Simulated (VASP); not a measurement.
# AlBO3 (Pm-3m) in VASP: further runs

Runs on AlBO3. Level: PBEsol. Tasks: vibrations by perturbation theory.

All numbers are computed with VASP 6.6.1; they aren't measurements. Logs are shortened: lines on timing, memory, paths and dates and some standing lists are left out, and cuts for length are marked.

## 1. The cell of the first run

Symmetry: Pm-3m, No. 221, cubic system. Conventional cell: a = 3.146 Å, b = 3.146 Å, c = 3.146 Å, α = 90.00°, β = 90.00°, γ = 90.00°. Al (site symmetry m-3m) has 12 O at 2.22 Å and 8 B at 2.72 Å within 2.9 Å. B (site symmetry m-3m) has 6 O at 1.57 Å within 2.1 Å. Within 2.1 Å of O (site symmetry 4/mmm) lie 2 B at 1.57 Å.

## 2. Vibrations by perturbation theory, PBEsol

File INCAR:

```
SYSTEM = AlBO3
ALGO = Normal ; EDIFF = 1E-8
ENCUT = 520 ; GGA = PS
IBRION = 8 ; ISIF = 2
ISMEAR = -1 ; LASPH = .TRUE.
LCHARG = .TRUE. ; LREAL = .FALSE.
LWAVE = .FALSE. ; NBANDS = 20
NELM = 60 ; NSW = 1
PREC = Accurate ; SIGMA = 0.15
```

File KPOINTS:

```
k-points
0
G
  12 12 12
  0 0 0
```

File POSCAR:

```
AlBO3
1.0
    3.1457000000      0.0000000000      0.0000000000
    0.0000000000      3.1457000000      0.0000000000
    0.0000000000      0.0000000000      3.1457000000
Al B O
1 1 3
Direct
    0.0000000000      0.0000000000      0.0000000000
    0.5000000000      0.5000000000      0.5000000000
    0.5000000000      0.5000000000      0.0000000000
    0.5000000000      0.0000000000      0.5000000000
    0.0000000000      0.5000000000      0.5000000000
```

Potentials or basis: VASP PAW PBE potentials, release 64 (Al, B, O).

Launch:

```
cat potpaw_PBE.64/Al/POTCAR potpaw_PBE.64/B/POTCAR potpaw_PBE.64/O/POTCAR > POTCAR
mpirun -np 1 vasp_std > vasp.out
```

OUTCAR:

```text
SYSTEM = AlBO3
   EDIFF = 1E-8
   ENCUT = 520
   GGA = PS
   IBRION = 8
   ISIF = 2
   ISMEAR = -1
   LASPH = .TRUE.
   LREAL = .FALSE.
   NELM = 60
   NSW = 1
   PREC = Accurate

 ion  position               nearest neighbor table
   1  0.000  0.000  0.000-   3 2.22   4 2.22   5 2.22   4 2.22   5 2.22   3 2.22   5 2.22   5 2.22
                             3 2.22   4 2.22   4 2.22   3 2.22   2 2.72   2 2.72   2 2.72   2 2.72
   2  0.500  0.500  0.500-   3 1.57   4 1.57   5 1.57   3 1.57   4 1.57   5 1.57   1 2.72   1 2.72
                             1 2.72   1 2.72   1 2.72   1 2.72   1 2.72   1 2.72
   3  0.500  0.500  0.000-   2 1.57   2 1.57   1 2.22   1 2.22   1 2.22   1 2.22
   4  0.500  0.000  0.500-   2 1.57   2 1.57   1 2.22   1 2.22   1 2.22   1 2.22
   5  0.000  0.500  0.500-   2 1.57   2 1.57   1 2.22   1 2.22   1 2.22   1 2.22

  LATTYP: Found a simple cubic cell.
 ALAT       =     3.1457000000

  Lattice vectors:

 A1 = (   3.1457000000,   0.0000000000,   0.0000000000)
 A2 = (   0.0000000000,   3.1457000000,   0.0000000000)
 A3 = (   0.0000000000,   0.0000000000,   3.1457000000)

Analysis of symmetry for initial positions (statically):
=====================================================================
 Subroutine PRICEL returns:
 Original cell was already a primitive cell.

 Routine SETGRP: Setting up the symmetry group for a
 simple cubic supercell.

 Subroutine GETGRP returns: Found 48 space group operations
 (whereof 48 operations were pure point group operations)
 out of a pool of 48 trial point group operations.

The static configuration has the point symmetry O_h .

Analysis of symmetry for dynamics (positions and initial velocities):
=====================================================================
[... 779 lines left out ...]
------------------------ aborting loop because EDIFF is reached ----------------------------------------

 INTERNAL STRAIN TENSOR  FOR ION    3  DIRECTION 3   (eV/Angst):
 -----------------------------------------------------------------------------
    -0.00486  0.00000  0.00000
     0.00000 -0.00486  0.00000
    -0.00000  0.00000 -0.00658

 INTERNAL STRAIN TENSOR FOR ION    5 for displacements in x,y,z  (eV/Angst):
          X           Y           Z          XY          YZ          ZX
  --------------------------------------------------------------------------------
  x     0.00000     0.00000     0.00000     0.00000     0.00000     0.00000
  y     0.00000     0.00000     0.00000     0.00000     0.00000     0.00000
  z     0.00000     0.00000     0.00000     0.00000     0.00000     0.00000

 SECOND DERIVATIVES (NOT SYMMETRIZED)
 ------------------------------------
               1X          1Y          1Z          2X          2Y          2Z          3X          3Y          3Z          4X          4Y          4Z          5X          5Y          5Z
  1X     3.142662    0.000000    0.000000    4.216137   -0.000000    0.000000   -3.834877   -0.000000    0.000000   -3.834877    0.000000    0.000000    0.310955   -0.000000    0.000000
  1Y     0.000000    3.142662   -0.000000    0.000000    4.216137   -0.000000   -0.000000   -3.834877    0.000000   -0.000000    0.310955    0.000000    0.000000   -3.834877    0.000000
  1Z    -0.000000    0.000000    3.142662    0.000000    0.000000    4.216137    0.000000    0.000000    0.310955   -0.000000    0.000000   -3.834877    0.000000   -0.000000   -3.834877
  2X     4.215011   -0.000000    0.000000   -1.453872    0.000000    0.000000   -0.586593    0.000000   -0.000000   -0.586593   -0.000000   -0.000000   -1.587953   -0.000000    0.000000
  2Y    -0.000000    4.215011   -0.000000    0.000000   -1.453872   -0.000000   -0.000000   -0.586593    0.000000    0.000000   -1.587953   -0.000000   -0.000000   -0.586593    0.000000
  2Z    -0.000000   -0.000000    4.215011    0.000000    0.000000   -1.453872   -0.000000   -0.000000   -1.587953   -0.000000    0.000000   -0.586593    0.000000   -0.000000   -0.586593
  3X    -3.836741    0.000000    0.000000   -0.588210    0.000000    0.000000    2.335875    0.000000    0.000000  -11.599566    0.000000    0.000000   13.688641    0.000000    0.000000
  3Y     0.000000   -3.836741    0.000000    0.000000   -0.588210    0.000000    0.000000    2.335875    0.000000    0.000000   13.688641    0.000000    0.000000  -11.599566    0.000000
  3Z     0.000000    0.000000    0.310835    0.000000    0.000000   -1.587413    0.000000   -0.000000  -26.097212    0.000000   -0.000000   13.686895    0.000000   -0.000000   13.686895
  4X    -3.836741    0.000000    0.000000   -0.588210    0.000000    0.000000  -11.599566    0.000000    0.000000    2.335875    0.000000    0.000000   13.688641    0.000000    0.000000
  4Y    -0.000000    0.310835    0.000000   -0.000000   -1.587413    0.000000   -0.000000   13.686895    0.000000   -0.000000  -26.097212   -0.000000   -0.000000   13.686895    0.000000
  4Z     0.000000    0.000000   -3.836741    0.000000    0.000000   -0.588210    0.000000    0.000000   13.688641    0.000000    0.000000    2.335875    0.000000    0.000000  -11.599566
  5X     0.310835   -0.000000    0.000000   -1.587413    0.000000    0.000000   13.686895   -0.000000   -0.000000   13.686895    0.000000    0.000000  -26.097212   -0.000000   -0.000000
  5Y     0.000000   -3.836741    0.000000    0.000000   -0.588210    0.000000    0.000000  -11.599566    0.000000    0.000000   13.688641    0.000000    0.000000    2.335875    0.000000
  5Z     0.000000    0.000000   -3.836741    0.000000    0.000000   -0.588210    0.000000    0.000000   13.688641    0.000000    0.000000  -11.599566    0.000000    0.000000    2.335875

 Eigenvectors and eigenvalues of the dynamical matrix
 ----------------------------------------------------

   1 f  =   24.403551 THz   153.332031 2PiTHz  814.014830 cm-1   100.924931 meV
             X         Y         Z           dx          dy          dz
      0.000000  0.000000  0.000000    -0.044599    0.046625    0.000000
      1.572850  1.572850  1.572850     0.024515   -0.025628   -0.000000
      1.572850  1.572850  0.000000    -0.268703    0.280910    0.000000
      1.572850  0.000000  1.572850    -0.268703   -0.601288    0.000000
      0.000000  1.572850  1.572850     0.575159    0.280910    0.000000
[... 105 lines left out ...]
  15 f/i=   14.589858 THz    91.670784 2PiTHz  486.665293 cm-1    60.338779 meV
             X         Y         Z           dx          dy          dz
      0.000000  0.000000  0.000000     0.000000    0.000000   -0.000000
      1.572850  1.572850  1.572850    -0.000000    0.000000   -0.000000
      1.572850  1.572850  0.000000    -0.681283   -0.189348    0.000000
      1.572850  0.000000  1.572850     0.681283   -0.000000    0.000216
      0.000000  1.572850  1.572850    -0.000000    0.189348   -0.000216

--------------------------------------------------------------------------------------------------------

 ELASTIC MODULI CONTR FROM IONIC RELAXATION (kBar)
 Direction    XX          YY          ZZ          XY          YZ          ZX
 --------------------------------------------------------------------------------
 XX           0.0000      0.0000      0.0000      0.0000      0.0000      0.0000
 YY           0.0000      0.0000      0.0000      0.0000      0.0000      0.0000
 ZZ           0.0000      0.0000      0.0000      0.0000      0.0000      0.0000
 XY           0.0000      0.0000      0.0000      0.0000      0.0000      0.0000
 YZ           0.0000      0.0000      0.0000      0.0000      0.0000      0.0000
 ZX           0.0000      0.0000      0.0000      0.0000      0.0000      0.0000
 --------------------------------------------------------------------------------
```

OSZICAR:

```text
N       E                     dE             d eps       ncg     rms          rms(c)
DAV:   1     0.946735932625E+02    0.94674E+02   -0.13396E+04  3504   0.116E+03
DAV:   2    -0.322054553940E+02   -0.12688E+03   -0.12188E+03  3996   0.266E+02
DAV:   3    -0.366244675007E+02   -0.44190E+01   -0.44014E+01  4444   0.472E+01
[... 73 lines left out ...]
RMM:   9    -0.371081949444E+00   -0.52903E-07   -0.51690E-07 14493   0.316E-04    0.122E-05
RMM:  10    -0.371081938854E+00    0.10589E-07   -0.51503E-07 14355   0.290E-04    0.184E-06
RMM:  11    -0.371081973109E+00   -0.34254E-07   -0.55657E-07 13880   0.287E-04    0.257E-07
RMM:  12    -0.371081975552E+00   -0.24435E-08   -0.51754E-07 11645   0.285E-04    0.136E-07
RMM:  13    -0.371081975262E+00    0.29040E-09   -0.50296E-07 10881   0.284E-04    0.515E-08
 Linear response finished
```

stdout:

```text
POSCAR found type information on POSCAR AlB O
 POSCAR found :  3 types and       5 ions
 scaLAPACK will be used
 -----------------------------------------------------------------------------
|                                                                             |
|                                                                             |
|     You enforced a specific xc type in the INCAR file but a different       |
|     I HOPE YOU KNOW WHAT YOU ARE DOING!                                     |
|                                                                             |
 -----------------------------------------------------------------------------

 LDA part: xc-table for (Slater+PW92), standard interpolation
 POSCAR, INCAR and KPOINTS ok, starting setup
 FFT: planning ... GRIDC
 FFT: planning ... GRID_SOFT
 FFT: planning ... GRID
 WAVECAR not read
 entering main loop
 Linear response reoptimize wavefunctions to high precision
 Linear response DOF=           4
 Linear response progress:
 first order change of Fermi-energy  -0.17981E-05
 force on displaced ion       1 direction 1 :   3.143  -0.000   0.000
 Linear response progress:
 first order change of Fermi-energy   0.22107E-03
 force on displaced ion       2 direction 1 :  -1.454  -0.000   0.000
 Linear response progress:
 first order change of Fermi-energy  -0.82635E-04
 force on displaced ion       3 direction 1 :   2.336   0.000   0.000
 Linear response progress:
 first order change of Fermi-energy  -0.78725E-03
 force on displaced ion       3 direction 3 :  -0.000   0.000 -26.097
 Linear response finished
```

Wall time 5.9 min (1 thread of AMD EPYC 9R45 (Zen 5), shared host); peak memory 0.52 GiB.

Results:

```
Highest phonon frequency at Γ, LO-TO splitting left out : 814 cm⁻¹
Most unstable mode                                      : 487i cm⁻¹
```

Phonon frequencies in cm⁻¹ (negative: imaginary):
```
              q point                                                  frequencies
(0.000, 0.000, 0.000)  -487 -487 -487 -363 -363 -363 0 0 0 275 275 275 814 814 814
```

Caveat: the cell stands under pressure or tension, which shifts response properties; some modes are imaginary.

[end of part 1 of 2]
